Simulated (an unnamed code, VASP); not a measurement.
## PtRh (Pt-Rh stack, (111) layers) in two plane-wave programs

Aim: how closely do two programs agree when they are given the same cell, functional and k mesh? The cell is taken from a series of runs on this material, whose earlier steps may have relaxed, scaled, displaced or heated it; both programs get it as it stands.

Calculated with the unnamed code; plane waves, with VASP 6.6.1 beside it; PBEsol.

### 1. Set-up

The cell holds 2 atoms: 1 Pt and 1 Rh. Cell: a = 2.626 Å, b = 2.626 Å, c = 28.188 Å, α = 90.0°, β = 90.0°, γ = 120.0°. It derives from PtRh. Vacuum lies along c.

Structure file:

```cif
data_structure
_symmetry_space_group_name_H-M 'P 1'
_symmetry_Int_Tables_number 1
_cell_length_a 2.6258
_cell_length_b 2.6258
_cell_length_c 28.1879
_cell_angle_alpha 90.000
_cell_angle_beta 90.000
_cell_angle_gamma 120.000
_cell_volume 168.31
loop_
_atom_site_label
_atom_site_type_symbol
_atom_site_fract_x
_atom_site_fract_y
_atom_site_fract_z
_atom_site_occupancy
Pt1 Pt 0.00000 0.00000 0.19367 1
Rh2 Rh 0.33333 0.66667 0.27440 1
```

### 2. The unnamed code: zone-centre phonons, PBEsol

The unnamed code runs on its PAW soft_1 files.

Second derivatives magnify differences that forces hide, and they need a tight electronic threshold.

Contents of input.yaml:

```yaml
crystal:
  lattice:
    - [2.6257959157, -2.821e-06, 0.0]
    - [-1.3128955148, 2.2740073786, 0.0]
    - [0.0, 0.0, 28.1878614963]
  atoms:
    - { symbol: Pt, position: [0.0, 0.0, 0.1936682713] }
    - { symbol: Rh, position: [0.3333333333, 0.6666666667, 0.2744030651] }
  periodic: [true, true, false]
kpoints:
  mp_grid: { grid: [8, 8, 1] }
hamiltonian:
  xc: pbesol
  pseudopotentials: { kind: paw, paw: { folder: soft_1 }, xc_functional: pbe }
scf:
  occupations: { method: methfessel_paxton, width: 0.2 }
output:
  eigenvalues: true
phonons:
  method: dfpt
  qmesh: [2, 2, 1]
  temperatures: { t_max: 1000, t_step: 50 }
  qpath:
    path:
      - [0.0, 0.0, 0.0]
      - [0.5, 0.0, 0.0]
      - [0.33333333, 0.33333333, 0.0]
      - [0.0, 0.0, 0.0]
    npoints: 10
```

Run with:

```
$ dft run input.yaml --threads 4 --pin off --max-ram 12288MiB --backend cpu --events-out ev --progress --plain --runs-dir out
```

Numbers of over 12 decimals in the logs are rounded to 6 here.

What it wrote:

```text
Engine: dft, aarch64-unknown-linux-gnu
Pseudopotentials: kind: paw
Pseudopotential: Pt, paw, valence charge 18, recommended cutoff 420 eV (normal), soft_1/Pt.paw
Pseudopotential: Rh, paw, valence charge 17, recommended cutoff 420 eV (normal), soft_1/Rh.paw
Functional definition: PBEsol
  exchange = pbesol_x
  correlation = pbesol_c
Crystal: 2 atoms, lattice volume = 168.312 Å³
Basis set: ecut = 420 eV, 3353 PW (Γ), exchange–correlation on 36×36×384 points (8 copies of the dense FFT grid, shifted against one another)
Bands: 22, of which v1, the nominal top of the filled ones, is band 18 counted from 1 (17 counted from 0)
Symmetry: 6 space group operations
k-points: 10 of 64 (time reversal used)
Non-local potential: Pt, projectors of the file, l = 0: 3, l = 1: 2, l = 2: 2, l = 3: 1
Non-local potential: Rh, projectors of the file, l = 0: 3, l = 1: 2, l = 2: 2, l = 3: 1
PAW form: soft (Blöchl's): semilocal exchange-correlation on the pseudo side does not see the compensation charge
PAW frozen core: Pt, regenerated for the run's functional, and the local potential with it (the file was generated under x = pbe(κ = 0.804, μ = 0.219515), c = pbe(β = 0.066725))
PAW frozen core: Rh, regenerated for the run's functional, and the local potential with it (the file was generated under x = pbe(κ = 0.804, μ = 0.219515), c = pbe(β = 0.066725))
PAW one-centre angular grid: Pt, 590 points (default); XC on 64 Gauss nodes
PAW one-centre angular grid: Rh, 590 points (default); XC on 64 Gauss nodes
Initial density: superposition of atomic densities (neutral atoms: chi_scale 0, normalization atom)
Initial wavefunctions: pseudopotential atomic-orbital guess
Functional: x = pbesol(κ = 0.804, μ = 0.123457), c = pbesol(β = 0.046)
SCF iter   1: F=—  HF=-18723.664406 eV  |F-HF|=—  |Δ(HF+E_count)|=         —  Δρ=4.67e-2  dr2=9.35e0  ethr=3.10e-3  ⟨swp⟩=12.6  Hψ=1831  notcnv=0
preconditioner: auto → LDOS  [metal: Δε(μ)=0.121 eV  Ē_g=7.431 eV  σ=0.200 eV  W_gap=0.42  n_scr=18 (ndim 8)  ℏωp=12.5 eV  f_vac=0.767  D(μ)=2.49/eV (n_scr^D=14)  β→1.0]
SCF iter   2: F=—  HF=-18723.975119 eV  |F-HF|=—  |Δ(HF+E_count)|=   3.11e-1  S|Δr|=    0.00e0  Δρ=4.76e-2  dr2=5.52e0  ethr=3.10e-3  ⟨swp⟩=4.2  Hψ=748  notcnv=0  defer=2
SCF iter   3: F=—  HF=-18722.566012 eV  |F-HF|=—  |Δ(HF+E_count)|=    1.41e0  S|Δr|=    0.00e0  Δρ=9.46e-3  dr2=2.82e-1  ethr=3.10e-3  ⟨swp⟩=3.4  Hψ=677  notcnv=0  defer=1
SCF iter   4: F=—  HF=-18722.557746 eV  |F-HF|=—  |Δ(HF+E_count)|=   8.27e-3  S|Δr|=    0.00e0  Δρ=3.18e-3  dr2=4.00e-2  ethr=8.04e-4  ⟨swp⟩=3.2  Hψ=471  notcnv=0  defer=1
SCF iter   5: F=—  HF=-18722.553199 eV  |F-HF|=—  |Δ(HF+E_count)|=   4.55e-3  S|Δr|=    0.00e0  Δρ=1.22e-3  dr2=2.08e-3  ethr=1.14e-4  ⟨swp⟩=4.0  Hψ=491  notcnv=0  defer=1
SCF iter   6: F=—  HF=-18722.553458 eV  |F-HF|=—  |Δ(HF+E_count)|=   2.59e-4  S|Δr|=    0.00e0  Δρ=7.11e-4  dr2=3.35e-3  ethr=5.93e-6  ⟨swp⟩=3.2  Hψ=501  notcnv=0  defer=1
SCF iter   7: F=—  HF=-18722.553360 eV  |F-HF|=—  |Δ(HF+E_count)|=   9.81e-5  S|Δr|=    0.00e0  Δρ=2.71e-4  dr2=4.38e-4  ethr=5.93e-6  ⟨swp⟩=1.6  Hψ=245  notcnv=0  defer=1
SCF iter   8: F=—  HF=-18722.553352 eV  |F-HF|=—  |Δ(HF+E_count)|=   8.16e-6  S|Δr|=    0.00e0  Δρ=7.52e-5  dr2=1.91e-5  ethr=1.25e-6  ⟨swp⟩=1.9  Hψ=297  notcnv=0  defer=1
SCF iter   9: F=—  HF=-18722.553372 eV  |F-HF|=—  |Δ(HF+E_count)|=   2.01e-5  S|Δr|=    0.00e0  Δρ=6.04e-5  dr2=1.94e-5  ethr=5.46e-8  ⟨swp⟩=3.5  Hψ=514  notcnv=0  defer=1
SCF iter  10: F=—  HF=-18722.553374 eV  |F-HF|=—  |Δ(HF+E_count)|=   1.80e-6  S|Δr|=    0.00e0  Δρ=2.95e-5  dr2=2.97e-6  ethr=5.46e-8  ⟨swp⟩=1.5  Hψ=265  notcnv=0  defer=1
SCF iter  11: F=—  HF=-18722.553367 eV  |F-HF|=—  |Δ(HF+E_count)|=   7.26e-6  S|Δr|=    0.00e0  Δρ=7.77e-6  dr2=1.07e-7  ethr=8.48e-9  ⟨swp⟩=3.1  Hψ=417  notcnv=0  defer=1
SCF iter  12: F=—  HF=-18722.553367 eV  |F-HF|=—  |Δ(HF+E_count)|=   2.72e-9  S|Δr|=    0.00e0  Δρ=3.11e-6  dr2=8.16e-8  ethr=3.05e-10  ⟨swp⟩=4.4  Hψ=597  notcnv=0  defer=1
SCF iter  13: F=—  HF=-18722.553367 eV  |F-HF|=—  |Δ(HF+E_count)|=   9.70e-9  S|Δr|=    0.00e0  Δρ=1.72e-6  dr2=2.12e-8  ethr=2.33e-10  ⟨swp⟩=2.2  Hψ=307  notcnv=0  defer=1
SCF iter  14: F=—  HF=-18722.553367 eV  |F-HF|=—  |Δ(HF+E_count)|=   1.98e-9  S|Δr|=    0.00e0  Δρ=3.36e-7  dr2=3.62e-10  ethr=6.05e-11  ⟨swp⟩=3.1  Hψ=414  notcnv=0  defer=1
SCF iter  15: F=—  HF=-18722.553367 eV  |F-HF|=—  |Δ(HF+E_count)|=   1.38e-9  S|Δr|=    0.00e0  Δρ=1.85e-7  dr2=4.63e-11  ethr=1.03e-12  ⟨swp⟩=4.1  Hψ=571  notcnv=0  defer=1
SCF iter  16: F=-18722.553367 eV  HF=-18722.553367 eV  |F-HF|=1.20e-10  |Δ(HF+E_count)|=  5.71e-10  S|Δr|=    0.00e0  Δρ=2.71e-8  dr2=1.50e-12  ethr=1.00e-12  ⟨swp⟩=15.9  Hψ=1904  notcnv=0
SCF 1 converged in 16 iterations: F = -18722.553367 eV  dr2 = 1.50e-12
  greatest PAW one-centre occupation: 1.000 electrons in one spin orbital (limit 2), on the Pt atom at site 0 (counted from 0), in its partial waves of l = 0
phonons: the bands overlap, so this run is a metal and interpolates without the dipole-dipole term. If the crystal is really an insulator or semiconductor, its LO-TO splitting is missing
NSCF: frozen V_eff on 10 k-points
WARN: eigensolver did not converge (k=0): 1 band(s) unlocked after 2 eigensolves, warm-restarted (20 sweeps on the last) at ethr=1.55e-12 eV (storage-precision floor; scheduled 1.00e-12 eV) (lowest unlocked band 21, counted from 0; max residual 2.53e-4 eV among the unlocked bands, 2.53e-4 eV over every band; other slots of this pass that fall short are told together in one closing line; warning suppressed until the next SCF loop or pass starts)
WARN: eigensolver did not converge in 7 slots of this pass, the one above among them; of largest residual over every band (k=1): 1 band(s) unlocked (lowest unlocked band 21, counted from 0; max residual 8.98e-4 eV among the unlocked bands, 8.98e-4 eV over every band); of lowest unlocked band (k=0): band 21
NSCF: frozen V_eff on 34 k-points
DFPT response loops at q = (0, 0, 0) (fractional): preconditioner auto → none (partly filled bands, converged f_vac=0.773); β = 0.50; Broyden in place of MSR1
NSCF: frozen V_eff on 68 k-points
DFPT response loops at q = (0, -0.5, 0) (fractional): mixed as the last ones told, above
SCF converged after 16 iterations
Stability not checked: this state was not tested for a lower state beside it, because cold or Methfessel-Paxton smearing, or corrected tetrahedra, fill the levels in a way that the test cannot read (fill_not_monotonic; see scf.lower_state_search)
Free energy (F): -18722.553367 eV
Harris-Foulkes:  -18722.553367 eV  (|F-HF|=1.20e-10)
Internal energy: -18722.544860 eV  (E = F + TS)
E sigma→0 (E₀):  -18722.551240 eV
Entropy (-TS):   -0.008507 eV (-4.254 meV/atom)
Fermi energy:    -5.535715 eV
--- Per-component energies (eV) ---
  E_band       = -1199.835674
  E_kinetic    = 1133.153433
  E_local      = -107904.157442  (includes V_loc(G=0)·N_el)
  E_nonlocal   = 509.100413
  E_hartree    = 53097.153429
  E_xc         = -429.967622
  E_vxc        = -521.285164  (∫ρ·V_xc dr)
  E_paw        = -12886.847546  (= ΣΔE_a)
  E_vpaw       = -610.954914  (= ΣTr[D̂ρ^β])
  E_aug_tail   = 0.001176  (compensation charges beyond the density's cutoff)
  E_ewald      = 47758.456066
  E_core_change = 0.563232  (= ΣΔE_core)
  E_smearing   = -0.008507  (= −TS)
  E_closure    = -0.000000  (closes the sum)
  Σ components = -18722.553367   (vs F -18722.553367, Δ=0.00e0)
--- Band table (eV; the first three rows and the last of 10) ---
  k-point 0: bands = [... 14 lower, -8.0502, -6.9599, -6.3189, -6.3189, -5.2586, -5.2586, -4.8300, -0.2726]
  k-point 1: bands = [... 14 lower, -7.6543, -7.6375, -6.6154, -6.4793, -5.6189, -5.2759, -3.0167, 0.1671]
  k-point 2: bands = [... 14 lower, -7.4832, -7.1332, -7.0902, -6.1888, -5.3555, -4.6245, -0.8558, 1.4421]
  k-point 9: bands = [... 14 lower, -7.5585, -6.6683, -5.9054, -5.5297, 0.5945, 1.1480, 2.6340, 3.7565]
--- Phonons (Γ-DFPT): 4 representative perturbations + reference (Σ response iterations 22) ---
  ASR residual: 7.388e-5 → 0.000e0 eV/Å²; symmetrization residual: 5.026e-5 eV/Å²
  ASR residual per site (eV/Å²): 7.39e-5 6.33e-5
  Γ frequencies (cm⁻¹): 0.00 0.00 0.00 72.14 72.14 165.82
--- Phonons (arbitrary-q DFPT): 2 irreducible q on the 2×2×1 mesh ---
  q = [0.0000, 0.0000, 0.0000] (star 1, of the zone-centre solve; hermiticity 1.13e-5, symmetrization 3.69e-6): -0.00 -0.00 0.00 72.14 72.14 165.82
  q = [0.0000, -0.5000, 0.0000] (star 3, 6 solved perturbations in 178 linear systems a pass and spin channel, the states on 34 of 64 k-point pairs; hermiticity 1.17e-6, symmetrization 3.97e-7): 58.18 128.98 139.98 155.37 209.08 222.83
  sum rule: each row above includes the acoustic sum rule's correction from the zone centre's row sums; it moved no ω² by more than (0.41 cm⁻¹)²
  mesh force constants: q→R imaginary residual 8.68e-18; ASR residual 7.388e-5 → 0.000e0 eV/Å²; symmetrization residual 1.776e-14 eV/Å²
  interpolated dispersion: 31 rows × 6 modes
  density of states and harmonic sums: on the 28×28×1 q-mesh, interpolated from the force constants of a 2×2×1 supercell (no non-analytic term)
  largest difference from the sums on the solved wave vectors: F 1.62e-1 eV, S 2.25e-4 and C_V 6.23e-5 eV/K
  zero-point energy: 0.050153 eV/cell   skipped modes (ω ≤ 0): 6, of them read as no rigid motion or as one in doubt: 3 (2.296e-2 modes/cell left out, lowest -4.57 cm⁻¹)   left out of the sums: 4.46e-3 of the cell's modes: C_V's classical limit lies that fraction below 3 k_B per atom; for a crystal, a wire or a layer, F and S can be off by more, and a phonons.interpolated_qmesh denser along its periods is the remedy for the sampling
```

Elapsed: 45 s, on 4 threads of Arm Neoverse V1, shared host; peak memory 0.77 GiB.

The column dr2 measures how far the density is from self-consistency, as an energy; F and HF (Harris–Foulkes) agree once it is small.

(Part 1 of 2 ends here.)

[Lines on the potential files, build, host, timing and source positions are cut from VASP's logs without a mark.]

[Logs are printed without paths, hosts, clocks, repeated set-up lines and the standing remarks that a program may print on its own settings, such as how far it seeks lower states.]

[Hosts, paths, dates, database ids (printed as entryN), source tags and the programs' standing remarks are cut or masked in the printed files.]

[VASP runs that did not converge can be left out without a line of their own.]
